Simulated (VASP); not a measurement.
# ReB2 in VASP: a series of runs

ReB2 is run at these levels: PBE; tasks: single point, relaxation of cell and atoms.

All numbers are computed with VASP 6.6.1; they aren't measurements. Logs are shortened: lines on timing, memory, paths and dates and some standing lists are left out, and cuts for length are marked.

### Step 1. The cell of the first run

The cell holds a disordered packing, 12 atoms: a = 4.081 Å, b = 5.068 Å, c = 5.609 Å, α = 90.70°, β = 89.51°, γ = 102.66°.

### Step 2. Single point, PBE

Contents of INCAR:

```
SYSTEM = ReB2
  ALGO = Normal
  EDIFF = 1E-7
  ENCUT = 520
  GGA = PE
  ISIF = 2
  ISMEAR = 0
  ISYM = 0
  LASPH = .TRUE.
  LCHARG = .TRUE.
  LELF = .TRUE.
  LREAL = .FALSE.
  LVHAR = .TRUE.
  LWAVE = .FALSE.
  NBANDS = 38
  NELM = 100
  PREC = Accurate
  SIGMA = 0.1
```

Contents of KPOINTS:

```
k-points
0
G
  3 3 3
  0 0 0
```

Contents of POSCAR:

```
ReB2
1.0
    4.0492617188     -0.5027886327      0.0450877725
   -0.4924736805      5.0443869978     -0.0150179668
   -0.0212702895     -0.0543510306      5.6087610821
Re B
4 8
Direct
    0.7569273983      0.2405249931      0.3406070171
    0.3598010526      0.6696419235      0.4631120800
    0.6351625521      0.0519148777      0.7975795086
    0.5464056771      0.5505324927      0.9598778889
    0.1065090067      0.7752132684      0.8234555000
    0.2996392718      0.2433605630      0.5314242544
    0.8821493215      0.8163214439      0.5419885163
    0.0509961101      0.6296667195      0.1381563062
    0.8695709043      0.9247039407      0.1038083615
    0.1794969015      0.0016225762      0.3054042317
    0.1762107738      0.1642849812      0.8784224520
    0.0201054576      0.4140457549      0.7317550399
```

Potentials or basis: VASP PAW PBE potentials, release 64 (Re, B).

Started as:

```bash
$ cat potpaw_PBE.64/Re/POTCAR potpaw_PBE.64/B/POTCAR > POTCAR
$ mpirun -np 1 vasp_std > vasp.out
```

OUTCAR:

```text
SYSTEM = ReB2
   EDIFF = 1E-7
   ENCUT = 520
   GGA = PE
   ISIF = 2
   ISMEAR = 0
   ISYM = 0
   LASPH = .TRUE.
   LREAL = .FALSE.
   NELM = 100
   PREC = Accurate

 ion  position               nearest neighbor table
   1  0.757  0.241  0.341-   6 2.15   9 2.19  10 2.32   8 2.37  10 2.41   6 2.46  12 2.51   7 2.59
                             3 2.75   4 2.91   2 2.98   2 3.05   2 3.07   3 3.19
   2  0.360  0.670  0.463-   7 2.15   6 2.16  10 2.18   8 2.21  12 2.26   7 2.27   5 2.37   3 2.74
                             1 2.98   4 3.00   4 3.01   1 3.05   1 3.07
   3  0.635  0.052  0.798-  11 2.12   9 2.15  12 2.17  11 2.21   7 2.23   5 2.31   6 2.39   5 2.62
                             4 2.66   2 2.74   1 2.75   4 2.77   1 3.19
   4  0.546  0.551  0.960-   9 2.21  11 2.24   8 2.25   8 2.36   5 2.44   5 2.46  12 2.47  12 2.52
                             3 2.66   3 2.77   1 2.91   2 3.00   2 3.01
   5  0.107  0.775  0.823-  12 1.85   7 1.87   8 1.91  11 1.95   9 2.06   3 2.31   2 2.37   4 2.44
                             4 2.46   3 2.62
   6  0.300  0.243  0.531-  10 1.75  12 1.92  11 2.03   1 2.15   2 2.16   3 2.39   1 2.46
   7  0.882  0.816  0.542-   5 1.87  10 1.90   2 2.15   3 2.23   2 2.27   1 2.59
   8  0.051  0.630  0.138-   9 1.82   5 1.91  10 2.06   2 2.21   4 2.25   4 2.36   1 2.37
   9  0.870  0.925  0.104-  10 1.68   8 1.82  11 2.00   5 2.06   3 2.15   1 2.19   4 2.21
  10  0.179  0.002  0.305-   9 1.68   6 1.75   7 1.90   8 2.06   2 2.18   1 2.32   1 2.41
  11  0.176  0.164  0.878-  12 1.75   5 1.95   9 2.00   6 2.03   3 2.12   3 2.21   4 2.24
  12  0.020  0.414  0.732-  11 1.75   5 1.85   6 1.92   3 2.17   2 2.26   4 2.47   1 2.51   4 2.52

IMPORTANT INFORMATION: All symmetrisations will be switched off!
NOSYMM: (Re-)initialisation of all symmetry stuff for point group C_1.

----------------------------------------------------------------------------------------

                                     Primitive cell

  volume of cell :     113.1786

  direct lattice vectors                    reciprocal lattice vectors
     4.049261719 -0.502788633  0.045087772     0.249976127  0.024408209  0.001184518
    -0.492473681  5.044386998 -0.015017967     0.024894910  0.200676655  0.002039043
    -0.021270290 -0.054351031  5.608761082    -0.001942853  0.000341117  0.178288431

  length of vectors
     4.080606546  5.068391860  5.609064747     0.251167729  0.202225207  0.178299343

  position of ions in fractional coordinates (direct lattice)
     0.756927398  0.240524993  0.340607017
     0.359801053  0.669641924  0.463112080
     0.635162552  0.051914878  0.797579509
     0.546405677  0.550532493  0.959877889
     0.106509007  0.775213268  0.823455500
     0.299639272  0.243360563  0.531424254
     0.882149322  0.816321444  0.541988516
     0.050996110  0.629666720  0.138156306
     0.869570904  0.924703941  0.103808362
[... 96 lines left out ...]
   IALGO  =     38    algorithm
   IMIX   =      4    mixing-type and parameters
     AMIX     =   0.40;   BMIX     =  1.00
     AMIX_MAG =   1.60;   BMIX_MAG =  1.00
  volume/ion in A,a.u.               =       9.43        63.65
  Fermi-wavevector in a.u.,A,eV,Ry     =   1.263246  2.387188 21.712040  1.595790
  Thomas-Fermi vector in A             =   2.396613
   LORBIT       =      0    0 simple, 1 ext, 2 COOP (PROOUT), +10 PAW based schemes
   GGA     = PE    functional components
   LHFCALC =     F    Hartree Fock is set to
   AEXX    =    0.0000 exact exchange contribution
   IVDW    =     0    specifies the selected vdW correction
   LEPSILON=     F    determine dielectric tensor
   LRPA    =     F    only Hartree local field effects (RPA)
 non-spin polarized calculation
 Gauss-broadening in eV      SIGMA  =   0.10
  energy-cutoff  :      520.00
  volume of cell :      113.18
 maximum number of plane-waves:      3066
 NGX is ok and might be reduce to    30
   NGX = 15   NGY = 19   NGZ = 21

 number of electron      52.0000001 magnetization

 Free energy of the ion-electron system (eV)
  ---------------------------------------------------
  ext. energy  EPLUGINS =         0.00000000
  ---------------------------------------------------
  free energy    TOTEN  =      -100.90294779 eV

  energy without entropy =     -100.89040662  energy(sigma->0) =     -100.89667721

 E-fermi :   7.9897     XC(G=0): -12.9573

 val. band max:        7.9424020850   @ k =  -0.3333   0.3333   0.3333
 cond. band min:       8.0570158717   @ k =  -0.3333   0.0000   0.3333
 fundamental gap:      0.1146137867
 Fermi energy:         7.9896577872

 k-point     1 :       0.0000    0.0000    0.0000
  band No.  band energies     occupation
      1      -6.7176      2.00000
      2      -3.1695      2.00000
      3      -3.0683      2.00000
      4      -1.9283      2.00000
      5      -1.1840      2.00000
      6       0.1858      2.00000
[... 563 lines left out ...]
     37      12.5796      0.00000
     38      12.7141      0.00000

------------------------ aborting loop because EDIFF is reached ----------------------------------------

  FORCE on cell =-STRESS in cart. coord.  units (eV):
  Direction    XX          YY          ZZ          XY          YZ          ZX
  --------------------------------------------------------------------------------------
  -------------------------------------------------------------------------------------
  Total        0.9162955      0.7847913      0.6014057     -0.0720763     -0.0838483      0.0520566
  in kB       12.9712511     11.1096527      8.5136116     -1.0203262     -1.1869724      0.7369231
  external PRESSURE =      10.8648385 kB  Pullay stress =       0.0000000 kB

 VOLUME and BASIS-vectors are now :
 -----------------------------------------------------------------------------
  energy-cutoff  :      520.00
  volume of cell :      113.18
      direct lattice vectors                 reciprocal lattice vectors
     4.049261719 -0.502788633  0.045087772     0.249976127  0.024408209  0.001184518
    -0.492473681  5.044386998 -0.015017967     0.024894910  0.200676655  0.002039043
    -0.021270290 -0.054351031  5.608761082    -0.001942853  0.000341117  0.178288431

 POSITION                                       TOTAL-FORCE (eV/Angst)
 -----------------------------------------------------------------------------------
      2.93930      0.81421      1.94090         0.002357      0.008037     -0.007268
      1.11730      3.17186      2.60365         0.033105      0.001265     -0.016459
      2.52941     -0.10082      4.50129        -0.017055     -0.020788     -0.017999
      1.92100      2.45020      5.40009        -0.016444     -0.020174     -0.001172
      0.03200      3.81217      4.61173        -0.036964      0.016665      0.033807
      1.08217      1.04807      2.99049        -0.031149     -0.028402      0.005420
      3.15851      3.64485      3.06740         0.042274     -0.015343     -0.012316
     -0.10654      3.14313      0.76773         0.003759      0.011976     -0.024651
      3.06352      4.22171      0.60756         0.067065     -0.016368      0.049058
      0.71953     -0.09866      1.72101        -0.028892      0.034628     -0.039691
      0.61393      0.69238      4.93234        -0.024356      0.001253      0.040262
     -0.13806      2.03873      4.09893         0.006300      0.027253     -0.008990
 -----------------------------------------------------------------------------------
    total drift:                               -0.000245     -0.000229      0.000095

  FREE ENERGIE OF THE ION-ELECTRON SYSTEM (eV)
  ---------------------------------------------------
  free  energy   TOTEN  =      -100.9029477882 eV

  energy  without entropy=     -100.8904066238  energy(sigma->0) =     -100.89667721
```

OSZICAR:

```text
N       E                     dE             d eps       ncg     rms          rms(c)
DAV:   1     0.288529510553E+03    0.28853E+03   -0.22608E+04  2096   0.155E+03
DAV:   2    -0.668232061482E+02   -0.35535E+03   -0.32979E+03  2074   0.645E+02
DAV:   3    -0.109592262396E+03   -0.42769E+02   -0.39690E+02  1976   0.280E+02
DAV:   4    -0.112999003816E+03   -0.34067E+01   -0.31875E+01  1840   0.693E+01
DAV:   5    -0.113337702466E+03   -0.33870E+00   -0.33094E+00  1936   0.169E+01    0.824E+01
DAV:   6    -0.102508039959E+03    0.10830E+02   -0.73770E+01  2064   0.114E+02    0.144E+01
DAV:   7    -0.101811686852E+03    0.69635E+00   -0.16571E+01  2064   0.772E+01    0.190E+01
DAV:   8    -0.101006043845E+03    0.80564E+00   -0.33332E+00  2032   0.350E+01    0.132E+01
DAV:   9    -0.100921947244E+03    0.84097E-01   -0.43342E-01  2024   0.867E+00    0.149E+00
DAV:  10    -0.100906951962E+03    0.14995E-01   -0.10955E-01  2016   0.620E+00    0.776E-01
DAV:  11    -0.100903596721E+03    0.33552E-02   -0.22437E-02  2048   0.233E+00    0.413E-01
DAV:  12    -0.100903066353E+03    0.53037E-03   -0.28650E-03  2016   0.851E-01    0.208E-01
DAV:  13    -0.100902966914E+03    0.99439E-04   -0.60758E-04  2016   0.445E-01    0.146E-01
DAV:  14    -0.100902957966E+03    0.89484E-05   -0.10871E-04  1992   0.140E-01    0.812E-02
DAV:  15    -0.100902948659E+03    0.93065E-05   -0.32596E-05  2048   0.102E-01    0.240E-02
DAV:  16    -0.100902947886E+03    0.77357E-06   -0.41112E-06  1792   0.295E-02    0.139E-02
DAV:  17    -0.100902947709E+03    0.17664E-06   -0.27137E-07   952   0.142E-02    0.635E-03
DAV:  18    -0.100902947788E+03   -0.79187E-07   -0.30508E-07   984   0.842E-03
   1 F= -.10090295E+03 E0= -.10089668E+03  d E =-.125412E-01
```

It took 1.8 min on 1 thread of Intel Xeon Platinum 8375C at 2.90GHz (Ice Lake), shared host; peak memory 0.23 GiB.

What came out:

```yaml
Free_energy: -100.9029 eV
Pressure: 1.1 GPa
Largest_force: 0.085 eV/Å
Band_gap_on_the_k_mesh: 0.11 eV (least direct gap 0.16 eV)
```

Forces in eV/Å, atoms in the order of the input:
```
Re   0.002  0.008 -0.007
Re   0.033  0.001 -0.016
Re  -0.017 -0.021 -0.018
Re  -0.016 -0.020 -0.001
B   -0.037  0.017  0.034
B   -0.031 -0.028  0.005
B    0.042 -0.015 -0.012
B    0.004  0.012 -0.025
B    0.067 -0.016  0.049
B   -0.029  0.035 -0.040
B   -0.024  0.001  0.040
B    0.006  0.027 -0.009
```

Stress tensor (GPa, compression positive):
```
 1.30 -0.10  0.07
-0.10  1.11 -0.12
 0.07 -0.12  0.85
```

Levels at points of the mesh, in eV from the valence-band top:
```
           k point  band 23  band 24  band 25  band 26  band 27  band 28  band 29  band 30
(0.00, 0.00, 0.00)    -1.51    -1.18    -0.95    -0.43     0.48     0.93     1.28     1.83
```

Caveat: the k points lie up to 0.53 Å⁻¹ apart; spin-orbit coupling is left out, which moves the levels of the heavy elements.

(Continued in part 2 of 2.)

The gap in the log of VASP goes by the Fermi energy; the results here count the filled bands.